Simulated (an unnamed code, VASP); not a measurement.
## TiO2: VASP beside the unnamed code

One calculation is typed for both programs; each brings its own data sets. How far apart do they land? The cell is taken from a series of runs on this material, whose earlier steps may have relaxed, scaled, displaced or heated it; both programs get it as it stands.

Method: plane waves, with VASP 6.6.1 beside it; PBE with D3(BJ), in the unnamed code.

## (1) The structure

The cell holds 144 atoms: 48 Ti and 96 O. Its edges and angles: a = 8.877 Å, b = 12.994 Å, c = 29.042 Å, α = 90.0°, β = 90.0°, γ = 90.0°. It derives from TiO2 (TiO2(110), 4 layers, 3 x 2 surface cells, a = 4.594 A, c = 2.959 A). Vacuum lies along c.

## (2) the unnamed code: single point, PBE with D3(BJ)

The unnamed code runs on its default PAW (the set named soft_2) files.

With cell and atoms fixed, the geometry can't cause a difference; cores, projectors, grids and the points listed under the comparison can.

File input.yaml:

```yaml
crystal:
  lattice:
    - [8.877, 0.0, 0.0]
    - [0.0, 12.99379, 0.0]
    - [0.0, 0.0, 29.04181]
  atoms:
    - { symbol: Ti, position: [0.15928, 0.24015, 0.0324] }
    - { symbol: O, position: [0.99252, 0.24033, 0.99568] }
    - { symbol: O, position: [0.99236, 0.24004, 0.08419] }
    - { symbol: Ti, position: [0.99245, 0.99024, 0.04975] }
    - { symbol: Ti, position: [0.15909, 0.49103, 0.16075] }
    - { symbol: O, position: [0.9923, 0.9904, 0.11123] }
    - { symbol: O, position: [0.99228, 0.98978, 0.19983] }
    - { symbol: O, position: [0.15915, 0.08441, 0.03683] }
    - { symbol: O, position: [0.15915, 0.39595, 0.03701] }
    - { symbol: Ti, position: [0.99241, 0.24092, 0.14671] }
    - { symbol: O, position: [0.15894, 0.3391, 0.15376] }
    - { symbol: O, position: [0.15895, 0.14166, 0.15422] }
    - { symbol: Ti, position: [0.15901, 0.24187, 0.26435] }
    - { symbol: O, position: [0.99278, 0.24169, 0.22389] }
    - { symbol: O, position: [0.99131, 0.23885, 0.31248] }
    - { symbol: Ti, position: [0.99192, 0.99243, 0.27585] }
    - { symbol: Ti, position: [0.1524, 0.49146, 0.38834] }
    - { symbol: O, position: [0.99092, 0.99557, 0.33863] }
    - { symbol: O, position: [0.99031, 0.99064, 0.4269] }
    - { symbol: O, position: [0.15925, 0.08841, 0.2685] }
    - { symbol: O, position: [0.15863, 0.39351, 0.26979] }
    - { symbol: Ti, position: [0.99022, 0.24282, 0.37611] }
    - { symbol: O, position: [0.15562, 0.33964, 0.38221] }
    - { symbol: O, position: [0.16001, 0.14468, 0.38255] }
    - { symbol: Ti, position: [0.15925, 0.74023, 0.03245] }
    - { symbol: O, position: [0.99253, 0.74029, 0.99572] }
    - { symbol: O, position: [0.99238, 0.73999, 0.08425] }
    - { symbol: Ti, position: [0.99247, 0.49025, 0.04973] }
    - { symbol: Ti, position: [0.15902, 0.99113, 0.1608] }
    - { symbol: O, position: [0.99236, 0.49066, 0.11124] }
[... 108 atom lines left out ...]
    - { symbol: O, position: [0.65822, 0.48439, 0.42749] }
    - { symbol: O, position: [0.82571, 0.58873, 0.26823] }
    - { symbol: O, position: [0.82518, 0.89309, 0.2698] }
    - { symbol: Ti, position: [0.65867, 0.74337, 0.3757] }
    - { symbol: O, position: [0.82625, 0.84057, 0.38038] }
    - { symbol: O, position: [0.82209, 0.64602, 0.38531] }
kpoints:
  mp_grid: { grid: [1, 1, 1] }
hamiltonian:
  xc: pbe
  dispersion: d3bj
scf:
  occupations: { method: fermi_dirac, width: 0.05 }
output:
  forces: true
  eigenvalues: true
  write_density: true
  write_potential: true
  volumetric_format: npy
```

Started as:

```
$ dft run input.yaml --threads 4 --pin off --max-ram 15872MiB --backend cpu --events-out ev --progress --plain --runs-dir out
```

Numbers of over 12 decimals in the logs are rounded to 6 here.

Output:

```text
Engine: dft, aarch64-unknown-linux-gnu
Pseudopotentials: kind: paw
Pseudopotential: Ti, paw, valence charge 12, recommended cutoff 420 eV (normal), Ti.paw
Pseudopotential: O, paw, valence charge 6, recommended cutoff 420 eV (normal), O.paw
Functional definition: PBE
  parameter kappa = 0.804
  parameter beta = 0.066725
  exchange = pbe_x(kappa = kappa, mu = beta*pi^2/3)
  correlation = pbe_c(beta = beta)
Crystal: 144 atoms, lattice volume = 3349.853 Å³
Basis set: ecut = 420 eV, 65483 PW (Γ), exchange–correlation on 120×180×400 points (8 copies of the dense FFT grid, shifted against one another)
Bands: 720, of which v1, the nominal top of the filled ones, is band 576 counted from 1 (575 counted from 0)
Symmetry: 1 space group operations
Space group: P1 (ITA 1), of the structure as read, at distance tolerance 1.5e-4 Å
k-points: 1
Non-local potential: Ti, projectors of the file, l = 0: 3, l = 1: 2, l = 2: 3, l = 3: 1
Non-local potential: O, projectors of the file, l = 0: 2, l = 1: 2, l = 2: 1
PAW form: soft (Blöchl's): semilocal exchange-correlation on the pseudo side does not see the compensation charge
PAW one-centre angular grid: Ti, 590 points (default); XC on 64 Gauss nodes
PAW one-centre angular grid: O, 110 points (default); XC on 64 Gauss nodes
Initial density: superposition of atomic densities (neutral atoms: chi_scale 0, normalization atom), corrected by the library's trained network
Initial wavefunctions: pseudopotential atomic-orbital guess
Functional: x = pbe(κ = 0.804, μ = 0.219515), c = pbe(β = 0.066725)
SCF iter   1: F=—  HF=-174677.722223 eV  |F-HF|=—  |Δ(HF+E_count)|=         —  Δρ=3.87e-3  dr2=1.47e0  ethr=1.77e-3  ⟨swp⟩=6.0  Hψ=3037  notcnv=0  defer=30
preconditioner: auto → Resta (q_TF=auto, 2.284 Å⁻¹)  ε∞=4.5  [insulator: Δε(μ)=1.759 eV  Ē_g=9.473 eV  σ=0.050 eV  W_gap=1.00  n_scr=662 (ndim 8)  ℏωp=17.8 eV  f_vac=0.526  D(μ)=0.00/eV (n_scr^D=0)  ε∞_Penn≈4.5  vacuum switching on, ρ_ref=6.5e-3 e/Å³]
SCF iter   2: F=—  HF=-174677.542762 eV  |F-HF|=—  |Δ(HF+E_count)|=   1.79e-1  Δρ=2.48e-3  dr2=1.49e-1  ethr=1.28e-4  ⟨swp⟩=2.0  Hψ=1141  notcnv=0  defer=110
SCF iter   3: F=—  HF=-174677.535363 eV  |F-HF|=—  |Δ(HF+E_count)|=   7.40e-3  Δρ=1.25e-3  dr2=7.49e-2  ethr=1.29e-5  ⟨swp⟩=2.0  Hψ=1023  notcnv=0  defer=110
SCF iter   4: F=—  HF=-174677.533683 eV  |F-HF|=—  |Δ(HF+E_count)|=   1.68e-3  Δρ=5.88e-4  dr2=1.24e-2  ethr=6.50e-6  ⟨swp⟩=3.0  Hψ=910  notcnv=0  defer=110
SCF iter   5: F=—  HF=-174677.535515 eV  |F-HF|=—  |Δ(HF+E_count)|=   1.83e-3  Δρ=2.89e-4  dr2=3.24e-3  ethr=1.07e-6  ⟨swp⟩=3.0  Hψ=935  notcnv=0  defer=110
SCF iter   6: F=—  HF=-174677.535537 eV  |F-HF|=—  |Δ(HF+E_count)|=   2.21e-5  Δρ=1.05e-4  dr2=3.70e-4  ethr=2.82e-7  ⟨swp⟩=2.0  Hψ=963  notcnv=0  defer=110
SCF iter   7: F=—  HF=-174677.535680 eV  |F-HF|=—  |Δ(HF+E_count)|=   1.43e-4  Δρ=9.00e-5  dr2=2.95e-4  ethr=3.21e-8  ⟨swp⟩=3.0  Hψ=1059  notcnv=0  defer=110
SCF iter   8: F=—  HF=-174677.535651 eV  |F-HF|=—  |Δ(HF+E_count)|=   2.93e-5  Δρ=2.16e-5  dr2=1.46e-5  ethr=2.56e-8  ⟨swp⟩=2.0  Hψ=909  notcnv=0  defer=110
SCF iter   9: F=—  HF=-174677.533637 eV  |F-HF|=—  |Δ(HF+E_count)|=   2.01e-3  Δρ=1.76e-5  dr2=9.11e-6  ethr=1.26e-9  ⟨swp⟩=3.0  Hψ=1648  notcnv=0  defer=107
SCF iter  10: F=—  HF=-174677.533637 eV  |F-HF|=—  |Δ(HF+E_count)|=   5.28e-7  Δρ=1.02e-5  dr2=2.46e-6  ethr=7.90e-10  ⟨swp⟩=2.0  Hψ=909  notcnv=0  defer=107
SCF iter  11: F=—  HF=-174677.533638 eV  |F-HF|=—  |Δ(HF+E_count)|=   5.62e-7  Δρ=2.99e-6  dr2=3.49e-7  ethr=2.14e-10  ⟨swp⟩=2.0  Hψ=963  notcnv=0  defer=107
SCF iter  12: F=-174677.533638 eV  HF=-174677.533638 eV  |F-HF|=4.51e-8  |Δ(HF+E_count)|=   2.61e-8  Δρ=1.56e-6  dr2=9.31e-8  ethr=8.68e-12  ⟨swp⟩=19.0  Hψ=5740  notcnv=0
SCF 1 converged in 12 iterations: F = -174677.533638 eV  dr2 = 9.31e-8
  greatest PAW one-centre occupation: 0.999 electrons in one spin orbital (limit 2), on the Ti atom at site 12 (counted from 0), in its partial waves of l = 0
[...]
atom 115  O     -0.09471374     0.04234752    -1.12310079
  atom 116  O      0.00148410     0.13554865     0.00923807
  atom 117  O     -0.00172588    -0.23036281    -0.00703307
  atom 118  Ti     0.08502507     0.11817671    -1.66900808
  atom 119  O     -0.08333126    -1.11174754     0.53207404
  atom 120  O      0.20437039     0.99449772     0.40203296
  atom 121  Ti    -0.00264236    -0.00566266    -0.13531221
  atom 122  O      0.00090013     0.00163509     0.07603736
  atom 123  O     -0.00025651     0.00087712     0.11972546
  atom 124  Ti    -0.00214533     0.00189270    -0.10946292
  atom 125  Ti    -0.00123731     0.00384745    -0.09982661
  atom 126  O     -0.00120139    -0.00100181     0.08541050
  atom 127  O      0.00177292    -0.00580622     0.01789890
  atom 128  O     -0.00070409    -0.01016229     0.03520001
  atom 129  O     -0.00089082     0.01466097     0.03292496
  atom 130  Ti    -0.00015588     0.00111083    -0.18714579
  atom 131  O      0.00242362    -0.01078752     0.03645965
  atom 132  O      0.00241669     0.00484216     0.03599329
  atom 133  Ti    -0.06984890    -0.02514370    -0.30289518
  atom 134  O      0.00544151     0.01028711     0.19445126
  atom 135  O      0.01800997     0.00512014     0.65167245
  atom 136  Ti     0.00115723     0.04928642     0.29111436
  atom 137  Ti    -0.12647546     0.12849761     1.72097812
  atom 138  O      0.02126552     0.00122599    -0.70269031
  atom 139  O      0.08419045     0.22649256    -1.43829943
  atom 140  O      0.00944252     0.16092009    -0.01078560
  atom 141  O      0.00292667    -0.14048799     0.01161338
  atom 142  Ti    -0.12043780    -0.18318953    -1.51864895
  atom 143  O      0.04107802    -0.97050024     0.63947420
  atom 144  O      0.19290540     1.12161710     0.42552239
  max |Σ_I F_I| component: 1.22e-4 eV/Å
--- Band table (eV) ---
  k-point 0: bands = [... 572 lower, -0.3741, -0.2910, -0.1551, 0.0113, 2.0000, 2.1204, 2.1638, 2.1820, ... 140 higher]
```

Run time: 2.8 min. Hardware: 4 threads of Arm Neoverse V1, shared host; peak memory 5.3 GiB.

## (3) VASP: single point, PBE with D3(BJ)

The same cell, functional, mesh and smearing now go to VASP, with its own data sets.

Lines of VASP's logs that name or quote its potential files are left out.

File INCAR:

```
SYSTEM = TiO2
PREC = Accurate
ENCUT = 520
EDIFF = 1E-06
NELM = 120
ISMEAR = -1
SIGMA = 0.05
LREAL = Auto
ALGO = Normal
GGA = PE
IVDW = 12
NBANDS = 676
LASPH = .TRUE.
LORBIT = 11
LWAVE = .FALSE.
LCHARG = .FALSE.
ISIF = 2
GGA_COMPAT = .FALSE.
EFERMI = MIDGAP
```

File POSCAR:

```
TiO2
1.0
    8.8770000000      0.0000000000      0.0000000000
    0.0000000000     12.9937900000      0.0000000000
    0.0000000000      0.0000000000     29.0418100000
Ti O
48 96
Direct
    0.1592800000      0.2401500000      0.0324000000
    0.9924500000      0.9902400000      0.0497500000
    0.1590900000      0.4910300000      0.1607500000
    0.9924100000      0.2409200000      0.1467100000
    0.1590100000      0.2418700000      0.2643500000
    0.9919200000      0.9924300000      0.2758500000
    0.1524000000      0.4914600000      0.3883400000
    0.9902200000      0.2428200000      0.3761100000
    0.1592500000      0.7402300000      0.0324500000
    0.9924700000      0.4902500000      0.0497300000
    0.1590200000      0.9911300000      0.1608000000
    0.9924700000      0.7409400000      0.1467500000
    0.1594300000      0.7426000000      0.2645200000
    0.9922300000      0.4921100000      0.2756200000
    0.1573700000      0.9920600000      0.3882700000
    0.9936500000      0.7419000000      0.3759800000
    0.4926300000      0.2401600000      0.0324200000
    0.3258000000      0.9902400000      0.0497600000
    0.4922400000      0.4910600000      0.1607600000
    0.3256300000      0.2408700000      0.1467200000
    0.4915800000      0.2431400000      0.2635600000
    0.3256900000      0.9922400000      0.2765300000
    0.4874400000      0.4895100000      0.3871200000
    0.3230200000      0.2394500000      0.3762700000
    0.4926300000      0.7402100000      0.0324700000
    0.3258000000      0.4902500000      0.0497300000
    0.4920900000      0.9910700000      0.1608700000
    0.3256600000      0.7408800000      0.1467800000
    0.4922100000      0.7428000000      0.2641700000
    0.3252800000      0.4926800000      0.2760300000
[... 108 atom lines left out ...]
    0.6589000000      0.4967100000      0.3387600000
    0.6582200000      0.4843900000      0.4274900000
    0.8257100000      0.5887300000      0.2682300000
    0.8251800000      0.8930900000      0.2698000000
    0.8262500000      0.8405700000      0.3803800000
    0.8220900000      0.6460200000      0.3853100000
```

File KPOINTS:

```
Automatic mesh
0
Gamma
1 1 1
0 0 0
```

The projector-augmented-wave data sets are Ti_sv and O (PBE family, release 64).

Started as:

```
$ export OMP_NUM_THREADS=3
$ mpirun -np 1 vasp_gam
```

Output:

```text
[banner, memory and clock lines left out]
running    1 mpi-ranks, on    1 nodes
[...]
Offloading initialized ...    1 GPUs detected
[...]
LDA part: xc-table for (Slater+PW92), standard interpolation
 POSCAR, INCAR and KPOINTS ok, starting setup
[...]
entering main loop
       N       E                     dE             d eps       ncg     rms          rms(c)
DAV:   1     0.206724923616E+05    0.20672E+05   -0.65436E+05  1352   0.187E+03
DAV:   2     0.318010191700E+04   -0.17492E+05   -0.16835E+05  1352   0.583E+02
DAV:   3    -0.120666648766E+04   -0.43868E+04   -0.42681E+04  1760   0.254E+02
DAV:   4    -0.165326884175E+04   -0.44660E+03   -0.44541E+03  1856   0.899E+01
[...]
DAV:  33    -0.128099102983E+04   -0.36464E-05   -0.11229E-07   784   0.373E-04    0.240E-04
DAV:  34    -0.128099103107E+04   -0.12469E-05   -0.58344E-08   784   0.285E-04    0.166E-04
DAV:  35    -0.128099103172E+04   -0.64354E-06   -0.36764E-08   776   0.212E-04
   1 F= -.13103853E+04 E0= -.13103853E+04  d E =-.133747E-07
```

OUTCAR, selected parts (step 3):

```text
  FREE ENERGIE OF THE ION-ELECTRON SYSTEM (eV)
  ---------------------------------------------------
  free  energy   TOTEN  =     -1310.3852872616 eV

  energy  without entropy=    -1310.3852872483  energy(sigma->0) =    -1310.38528725
```

This run has no spin polarisation, so a moment on Ti, if there is one, isn't seen.

## (4) Differences

Known differences besides the potentials themselves: the cutoff is 420 eV in the unnamed code and 520 eV in VASP (PREC = Accurate, projectors in real space). Total energies have different zeros and are not compared.

Compared:

| quantity | unnamed code | VASP | difference |
| --- | --- | --- | --- |
| gap on the k mesh (eV) | 1.989 | 1.968 | +0.021 |

Forces on 10 of the 144 atoms, those with the largest forces and the largest differences (eV/Å; atoms numbered as in POSCAR):

| atom | unnamed code x, y, z | VASP x, y, z |
| --- | --- | --- |
| Ti7 | 0.565, -0.004, 1.724 | 0.605, 0.006, 1.673 |
| Ti8 | -0.255, -0.014, -2.075 | -0.257, -0.034, -2.009 |
| Ti16 | -0.219, -0.133, -1.866 | -0.227, -0.144, -1.798 |
| Ti23 | 0.026, 0.269, 2.228 | 0.039, 0.296, 2.201 |
| Ti24 | 0.230, 0.361, -2.136 | 0.238, 0.380, -2.073 |
| Ti32 | 0.212, -0.239, -1.938 | 0.197, -0.238, -1.869 |
| Ti39 | -0.619, -0.207, 1.882 | -0.613, -0.209, 1.826 |
| O49 | -0.002, -0.002, 0.073 | -0.003, -0.002, -0.040 |
| O65 | -0.001, 0.002, 0.078 | -0.002, 0.001, -0.035 |
| O81 | 0.000, -0.002, 0.075 | 0.001, -0.001, -0.036 |

The forces differ by 36 meV/Å r.m.s., which is 9.0 % of the r.m.s. force of 0.396 eV/Å (both taken over all components). A gap on the mesh is an upper bound, since the band edges may lie between its points. Where the cell holds vacuum, a pressure given here is an average over it and none of the material.

## (5) What came out

```yaml
r_m_s_force_difference_single_point_pbe_with_d3_bj: 9.0 % of the r.m.s. force
```

What this shows: The r.m.s. force difference is 9.0 % of the r.m.s. force (single point, PBE with D3(BJ)), beyond the 3 % picked in this series as the mark of a large difference. What causes the difference of the single point, PBE with D3(BJ) pair stays open here. How closely two codes agree says nothing of how well the functional describes the real material.

[Lines on the potential files, build, host, timing and source positions are cut from VASP's logs without a mark.]

[Logs are printed without paths, hosts, clocks, repeated set-up lines and the standing remarks that a program may print on its own settings, such as how far it seeks lower states.]

[Hosts, paths, dates, database ids (printed as entryN), source tags and the programs' standing remarks are cut or masked in the printed files.]

[VASP runs that did not converge can be left out without a line of their own.]
